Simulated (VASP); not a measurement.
Input:

```
Al4Ba
1.0
   -2.29039     2.29039     5.65716
    2.29039    -2.29039     5.65716
    2.29039     2.29039    -5.65716
Ba Al
1 4
Cartesian
  0.00000   0.00000   0.00000
  0.00000   2.29039   2.82858
  2.29039   0.00000   2.82858
  0.00000   0.00000   4.30764
  0.00000   0.00000   7.00668
```

Level of theory: PBE GGA, VASP's PBE PAW potentials (set 64) (plane waves; VASP). Settings: 400 eV cut-off, Gaussian smearing of 0.050 eV, potentials Ba_sv Al.

Unless said otherwise, spin-orbit coupling is left out, though it shifts the bands of the heavy elements here.

What does the run give for the band gap (along the path) with the smallest direct gap where there is one?

The band gap (along the path) is none (metal, semimetal or under 0.01 eV).

Total energies compare only between runs with the same potentials, cut-off and functional.

The compound is BaAl4 in the sg139 structure. It was relaxed first.
